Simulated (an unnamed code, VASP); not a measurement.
**GaSb: VASP beside the unnamed code**

One calculation is typed for both programs; each brings its own data sets. How far apart do they land? The cell is generated by rule, not measured, and may not be a known phase. Of the first pair: The structure shown is the start of the unnamed-code relaxation below; VASP solves that cell, so the two are compared at the walk's first step.

Calculated with the unnamed code; plane waves, with VASP 6.6.1 beside it; r2SCAN.

## (1) The structure

Symmetry: R3m, No. 160, trigonal system. Conventional cell: a = 4.214 Å, b = 4.214 Å, c = 11.089 Å, α = 90.00°, β = 90.00°, γ = 120.00°. Ga has 4 Sb at 2.60 to 2.77 Å nearest. Sb has 4 Ga at 2.60 to 2.77 Å nearest. Farther neighbours are not listed.

## (2) the unnamed code: relaxation, r2SCAN

The unnamed code runs on its default PAW (the set named soft_2) files.

The two programs are compared at the cell with which this relaxation starts, whose forces are those of its first step.

input.yaml

```yaml
crystal:
  lattice:
    - [4.214, 0.0, 0.0]
    - [-2.107, 3.6494310515, 0.0]
    - [0.0, 0.0, 11.089200396]
  atoms:
    - { symbol: Ga, position: [0.0, 0.0, 0.0] }
    - { symbol: Sb, position: [0.0, 0.0, 0.25] }
    - { symbol: Ga, position: [0.3333333333, 0.6666666667, 0.3333333333] }
    - { symbol: Sb, position: [0.3333333333, 0.6666666667, 0.5833333333] }
    - { symbol: Ga, position: [0.6666666667, 0.3333333333, 0.6666666667] }
    - { symbol: Sb, position: [0.6666666667, 0.3333333333, 0.9166666667] }
kpoints:
  mp_grid: { grid: [6, 6, 2] }
scf:
  occupations: { method: fixed }
  max_iter: 120
hamiltonian:
  xc: r2scan
output: {}
relax:
  f_tol: 0.01
  max_steps: 40
  cell: { fix: [a, b, angles] }
```

The run is started by

```bash
dft run input.yaml --threads 4 --pin off --max-ram 8192MiB --backend cpu --events-out ev --progress --plain --runs-dir out
```

Numbers of over 12 decimals in the logs are rounded to 6 here.

Log:

```text
Engine: dft, aarch64-unknown-linux-gnu
Pseudopotentials: kind: paw
Pseudopotential: Ga, paw, valence charge 13, recommended cutoff 500 eV (meta_gga), Ga.paw
Pseudopotential: Sb, paw, valence charge 15, recommended cutoff 500 eV (meta_gga), Sb.paw
Functional definition: r2SCAN
  parameter k0 = 0.174
  parameter k1 = 0.065
  parameter a1 = 4.9479
  exchange = r2scan_x(k0 = k0, k1 = k1, a1 = a1)
  correlation = r2scan_c
Crystal: 6 atoms, lattice volume = 170.538 Å³
Basis set: ecut = 500 eV, 4367 PW (Γ), exchange–correlation on 128×128×324 points (64 copies of the dense FFT grid, shifted against one another)
Bands: 51, of which v1, the nominal top of the filled ones, is band 42 counted from 1 (41 counted from 0)
Symmetry: 18 space group operations
Space group: R3m (ITA 160), of the structure as read, at distance tolerance 5.5e-5 Å
k-points: 14 of 72 (time reversal used)
Non-local potential: Ga, projectors of the file, l = 0: 2, l = 1: 2, l = 2: 3, l = 3: 1
Non-local potential: Sb, projectors of the file, l = 0: 2, l = 1: 2, l = 2: 2, l = 3: 2
PAW form: soft (Blöchl's): semilocal exchange-correlation on the pseudo side does not see the compensation charge
PAW frozen core: Ga, regenerated for the run's functional (the file was generated under x = pbe(κ = 0.804, μ = 0.219515), c = pbe(β = 0.066725))
PAW frozen core: Sb, regenerated for the run's functional (the file was generated under x = pbe(κ = 0.804, μ = 0.219515), c = pbe(β = 0.066725))
PAW one-centre angular grid: Ga, 590 points (default); XC on 160 Gauss nodes
PAW one-centre angular grid: Sb, 590 points (default); XC on 160 Gauss nodes
Initial density: superposition of atomic densities (neutral atoms: chi_scale 0, normalization atom), corrected by the library's trained network
Initial wavefunctions: pseudopotential atomic-orbital guess
Functional: x = r2scan, c = r2scan; τ floored in thin density (d = 2e-4 eV/Å³)
SCF iter   1: F=—  HF=-30869.294410 eV  |F-HF|=—  |Δ(HF+E_count)|=         —  Δρ=7.92e-3  dr2=4.37e-2  dr2_τ=1.05e-2  ethr=1.77e-3  ⟨swp⟩=4.8  Hψ=2252  notcnv=0  defer=85
preconditioner: auto → Resta (q_TF=auto, 2.425 Å⁻¹)  ε∞=3.0  [insulator: Δε(μ)=0.315 eV  Ē_g=14.647 eV  n_scr=50 (ndim 8)  ℏωp=20.9 eV  f_vac=0.089  ε∞_Penn≈3.0]
SCF iter   2: F=—  HF=-30869.320865 eV  |F-HF|=—  |Δ(HF+E_count)|=   2.65e-2  Δρ=2.25e-3  dr2=3.82e-3  dr2_τ=1.25e-4  ethr=5.20e-5  ⟨swp⟩=2.3  Hψ=1245  notcnv=0  defer=93
SCF iter   3: F=—  HF=-30869.320203 eV  |F-HF|=—  |Δ(HF+E_count)|=   6.62e-4  Δρ=1.81e-3  dr2=2.07e-3  dr2_τ=2.55e-5  ethr=4.54e-6  ⟨swp⟩=2.0  Hψ=1084  notcnv=0  defer=64
automatic band count: iteration 3 solves 49 bands in place of 51: the levels show a gap, and the empty bands left out lie too high to hold charge; the band table lists the bands solved (type scf.n_extra_bands for more)
SCF iter   4: F=—  HF=-30869.320495 eV  |F-HF|=—  |Δ(HF+E_count)|=   2.93e-4  Δρ=5.15e-4  dr2=1.83e-4  dr2_τ=3.75e-6  ethr=2.46e-6  ⟨swp⟩=2.0  Hψ=832  notcnv=0  defer=64
SCF iter   5: F=—  HF=-30869.320533 eV  |F-HF|=—  |Δ(HF+E_count)|=   3.81e-5  Δρ=7.91e-5  dr2=7.35e-6  dr2_τ=6.40e-8  ethr=2.17e-7  ⟨swp⟩=2.0  Hψ=824  notcnv=0  defer=44
SCF iter   6: F=—  HF=-30869.320606 eV  |F-HF|=—  |Δ(HF+E_count)|=   7.24e-5  Δρ=1.22e-5  dr2=3.82e-7  dr2_τ=3.55e-9  ethr=8.75e-9  ⟨swp⟩=2.0  Hψ=1013  notcnv=0  defer=21
SCF iter   7: F=-30869.320606 eV  HF=-30869.320606 eV  |F-HF|=6.00e-10  |Δ(HF+E_count)|=   2.47e-7  Δρ=2.74e-6  dr2=1.37e-8  dr2_τ=3.45e-10  ethr=1.19e-10  ⟨swp⟩=5.0  Hψ=2418  notcnv=0
SCF 1 converged in 7 iterations: F = -30869.320606 eV  dr2 = 1.37e-8
  greatest PAW one-centre occupation: 0.993 electrons in one spin orbital (limit 2), on the Ga atom at site 4 (counted from 0), in its partial waves of l = 2
relax step   1: F+E_penalty+E_count = -30869.32060610 eV  Δ(F+E_penalty+E_count) = +0.000e0 eV  max|allowed force component| = 4.522e-1 eV/Å  Δτ_max = 0.0000 Å  P = +1.294 GPa  Ω = 170.538 Å³  fix = [a, b, alpha, beta, gamma]  reactions: a +4.103, b +4.103 GPa  (7 SCF iters, dr2 threshold 1.00e-7 eV, accepted)
[...]
relax step   3: F+E_penalty+E_count = -30869.43176043 eV  Δ(F+E_penalty+E_count) = -7.282e-2 eV  max|allowed force component| = 5.642e-2 eV/Å  Δτ_max = 0.0208 Å  P = +2.951 GPa  Ω = 164.637 Å³  energy of the carried Pulay correction = +1.142e-3 eV  fix = [a, b, alpha, beta, gamma]  reactions: a +4.142, b +4.142 GPa  (6 SCF iters, dr2 threshold 6.00e-7 eV, accepted)
[...]
relax step   4: F+E_penalty+E_count = -30869.43286325 eV  Δ(F+E_penalty+E_count) = -1.103e-3 eV  max|allowed force component| = 1.496e-2 eV/Å  Δτ_max = 0.0009 Å  P = +2.748 GPa  Ω = 165.176 Å³  energy of the carried Pulay correction = +1.036e-3 eV  fix = [a, b, alpha, beta, gamma]  reactions: a +4.102, b +4.102 GPa  (4 SCF iters, dr2 threshold 6.00e-7 eV, accepted)
[...]
relax step   5: F+E_penalty+E_count = -30869.43290160 eV  Δ(F+E_penalty+E_count) = -3.834e-5 eV  max|allowed force component| = 6.554e-4 eV/Å  Δτ_max = 0.0009 Å  P = +2.753 GPa  Ω = 165.178 Å³  energy of the carried Pulay correction = +1.035e-3 eV  fix = [a, b, alpha, beta, gamma]  reactions: a +4.129, b +4.129 GPa  (5 SCF iters, dr2 threshold 1.40e-8 eV, accepted)
[...]
relax step   6: F+E_penalty+E_count = -30869.43203150 eV  Δ(F+E_penalty+E_count) = +8.701e-4 eV  max|allowed force component| = 4.824e-4 eV/Å  Δτ_max = 0.0000 Å  P = +2.748 GPa  Ω = 165.178 Å³  fix = [a, b, alpha, beta, gamma]  reactions: a +4.126, b +4.126 GPa  stress off target by 9.02e-3 GPa on what of the cell is left free  SCF on the basis re-selected at this cell (its energy is not comparable with the rows above)  (6 SCF iters)
basis re-selected at this cell: Δ(F+E_penalty+E_count) = +8.701e-4 eV, ΔP = -0.005 GPa vs the last step (what re-selecting the basis moved, of the pressure what is left beyond the Pulay correction that the steps carried, after the strain that the cell walked since its last selection, with what the two solves' SCF thresholds leave and, on support functions, any second-order correction that the steps lacked; it is no measure of the basis error at this ecutwfc). The dense FFT grid was sized anew with the basis: this SCF ran on 32×32×80 points, the steps before it on 32×32×81, so part of this shift can come from that change (see relax.cell in the input reference). [rest of the remark cut]
SCF converged after 6 iterations
Free energy (F): -30869.432031 eV
Harris-Foulkes:  -30869.432031 eV  (|F-HF|=1.09e-11)
Internal energy: -30869.432031 eV  (E = F + TS)
E sigma→0 (E₀):  -30869.432031 eV
Fermi energy:    8.172928 eV
--- Per-component energies (eV) ---
  E_band       = -802.112175
  E_kinetic    = 968.044644
  E_local      = -11592.335101  (includes V_loc(G=0)·N_el)
  E_nonlocal   = 2371.142713
  E_hartree    = 5353.929611
  E_xc         = -569.653325
  E_vxc        = -487.585978  (∫ρ·V_xc dr)
  E_paw        = -19819.566351  (= ΣΔE_a)
  E_vpaw       = -2799.480479  (= ΣTr[D̂ρ^β])
  E_aug_tail   = -0.000123  (compensation charges beyond the density's cutoff)
  E_vtau       = 30.243007  (kinetic-family band-sum trace: ∫τ·v_τ [+ j·A + Jᵃ·Aᵃ] dr)
  E_ewald      = -7580.552999
  E_core_change = -0.441099  (= ΣΔE_core)
  E_smearing   = -0.000000  (= −TS)
  E_closure    = 0.000000  (closes the sum)
  Σ components = -30869.432031   (vs F -30869.432031, Δ=0.00e0)
--- Forces (eV/Å), atoms counted from 1 ---
  atom   1  Ga     0.00000000     0.00000000     0.00048196
  atom   2  Sb     0.00000000    -0.00000000    -0.00048276
  atom   3  Ga     0.00000000     0.00000000     0.00048196
  atom   4  Sb     0.00000000    -0.00000000    -0.00048276
  atom   5  Ga     0.00000000     0.00000000     0.00048196
  atom   6  Sb     0.00000000    -0.00000000    -0.00048276
  max |Σ_I F_I| component: 2.39e-6 eV/Å
--- Stress (GPa, compression-positive) ---
        4.126126       0.000000      -0.000000
        0.000000       4.126126      -0.000000
       -0.000000      -0.000000      -0.009019
  P = ⅓ Tr σ = 2.7477 GPa (27.477 kbar)
--- Relaxed structure (5 steps of the walk, 5 accepted, 1 SCFs on fresh bases) ---
  F+E_penalty+E_count = -30869.43203150 eV   max|allowed force component| = 4.824e-4 eV/Å   (the final SCF, on the basis selected at the relaxed cell)
  cell:  # Å, volume = 165.1783 Å³
    - [4.214000, 0, 0]
    - [-2.107000, 3.649431, 0]
    - [0, 0, 10.740716]
  atoms:
    - { symbol: Ga, position: [7.542275910377245e-19, 0, 0.00193619] }
    - { symbol: Sb, position: [-7.542275910377247e-19, 0, 0.248064] }
    - { symbol: Ga, position: [0.333333, 0.666667, 0.335270] }
    - { symbol: Sb, position: [0.333333, 0.666667, 0.581397] }
    - { symbol: Ga, position: [0.666667, 0.333333, 0.668603] }
    - { symbol: Sb, position: [0.666667, 0.333333, 0.914730] }
```

The job ended after 22 s (4 threads of Arm Neoverse V2, shared host; peak memory 0.83 GiB).

Reading the cycles: dr2 is the Hartree energy of the density residual (eV), the measure of convergence; HF is the Harris–Foulkes estimate of the energy, which meets the free energy F at convergence.

## (3) VASP: single point, r2SCAN, start cell, pair 1

The same cell, functional and mesh now go to VASP, with its own data sets.

Lines of VASP's logs that name or quote its potential files are left out.

INCAR

```
SYSTEM = GaSb
PREC = Accurate
ENCUT = 440
EDIFF = 1E-06
NELM = 120
ISMEAR = 0
SIGMA = 0.01
LREAL = .FALSE.
ALGO = Normal
METAGGA = R2SCAN
LASPH = .TRUE.
NBANDS = 33
LORBIT = 11
LWAVE = .FALSE.
LCHARG = .FALSE.
ISIF = 2
GGA_COMPAT = .FALSE.
EFERMI = MIDGAP
LMIXTAU = .TRUE.
KPAR = 2
```

POSCAR

```
GaSb
1.0
    4.2140000000      0.0000000000      0.0000000000
   -2.1070000000      3.6494310000      0.0000000000
    0.0000000000      0.0000000000     11.0892000000
Ga Sb
3 3
Direct
    0.0000000000      0.0000000000      0.0000000000
    0.3333333333      0.6666666667      0.3333333333
    0.6666666667      0.3333333333      0.6666666667
    0.0000000000      0.0000000000      0.2500000000
    0.3333333333      0.6666666667      0.5833333333
    0.6666666667      0.3333333333      0.9166666667
```

KPOINTS

```
Automatic mesh
0
Gamma
6 6 2
0 0 0
```

PAW data sets: Ga_d and Sb (PBE family, release 64).

The run is started by

```bash
mpirun -np 2 vasp_std
```

Log:

```text
[banner, memory and clock lines left out]
running    2 mpi-ranks, on    1 nodes
 distrk:  each k-point on    1 cores,    2 groups
 distr:  one band on    1 cores,    1 groups

 POSCAR found type information on POSCAR GaSb
 POSCAR found :  2 types and       6 ions
|                                                                             |
|               ----> ADVICE to this user running VASP <----                  |
|                                                                             |
|     You enforced a specific xc type in the INCAR file but a different       |
|     [... a line on the potential file left out ...]
|     I HOPE YOU KNOW WHAT YOU ARE DOING!                                     |
|                                                                             |

 LDA part: xc-table for (None), standard interpolation
 POSCAR, INCAR and KPOINTS ok, starting setup
 FFT: planning ... GRIDC
 FFT: planning ... GRID_SOFT
 FFT: planning ... GRID
 WAVECAR not read
 entering main loop
       N       E                     dE             d eps       ncg     rms          rms(c)
DAV:   1     0.286227772141E+03    0.28623E+03   -0.23407E+04   932   0.195E+03
DAV:   2    -0.694124576105E+02   -0.35564E+03   -0.34844E+03  1012   0.466E+02
DAV:   3    -0.116198009879E+03   -0.46786E+02   -0.45410E+02  1102   0.139E+02
DAV:   4    -0.117973806867E+03   -0.17758E+01   -0.17691E+01  1063   0.294E+01
DAV:   5    -0.118025012065E+03   -0.51205E-01   -0.51144E-01  1180   0.496E+00    0.524E+00
DAV:   6    -0.116399546298E+03    0.16255E+01   -0.78943E-01  1069   0.113E+01    0.334E+00
DAV:   7    -0.110808339237E+03    0.55912E+01   -0.10533E+00   965   0.658E+00    0.925E-01
DAV:   8    -0.112455037836E+03   -0.16467E+01   -0.12957E+00   979   0.641E+00    0.357E-01
DAV:   9    -0.112489406737E+03   -0.34369E-01   -0.75703E-02  1017   0.191E+00    0.382E-01
DAV:  10    -0.112466913441E+03    0.22493E-01   -0.54487E-03  1117   0.519E-01    0.294E-01
DAV:  11    -0.112528498886E+03   -0.61585E-01   -0.70789E-02   977   0.160E+00    0.751E-02
DAV:  12    -0.112532963889E+03   -0.44650E-02   -0.45756E-03  1110   0.561E-01    0.621E-02
DAV:  13    -0.112534138844E+03   -0.11750E-02   -0.25882E-03  1012   0.288E-01    0.573E-02
DAV:  14    -0.112533202101E+03    0.93674E-03   -0.15632E-03   973   0.303E-01    0.326E-02
DAV:  15    -0.112534517968E+03   -0.13159E-02   -0.14861E-03   943   0.296E-01    0.379E-02
DAV:  16    -0.112535251573E+03   -0.73360E-03   -0.18998E-04   980   0.916E-02    0.217E-02
DAV:  17    -0.112535299774E+03   -0.48200E-04   -0.25397E-05  1088   0.287E-02    0.132E-02
DAV:  18    -0.112535293028E+03    0.67455E-05   -0.54190E-06   879   0.196E-02    0.664E-03
DAV:  19    -0.112535319776E+03   -0.26748E-04   -0.12516E-05   852   0.267E-02    0.170E-03
DAV:  20    -0.112535324080E+03   -0.43031E-05   -0.55180E-06   851   0.174E-02    0.179E-03
DAV:  21    -0.112535325414E+03   -0.13345E-05   -0.27377E-07   561   0.473E-03    0.991E-04
DAV:  22    -0.112535324648E+03    0.76655E-06   -0.34915E-07   527   0.411E-03
   1 F= -.11253532E+03 E0= -.11253532E+03  d E =-.290914-137
```

(Continued in part 2 of 2.)

[Lines on the potential files, build, host, timing and source positions are cut from VASP's logs without a mark.]

[Logs are printed without paths, hosts, clocks, repeated set-up lines and the standing remarks that a program may print on its own settings, such as how far it seeks lower states.]

[Hosts, paths, dates, database ids (printed as entryN), source tags and the programs' standing remarks are cut or masked in the printed files.]

[VASP runs that did not converge can be left out without a line of their own.]
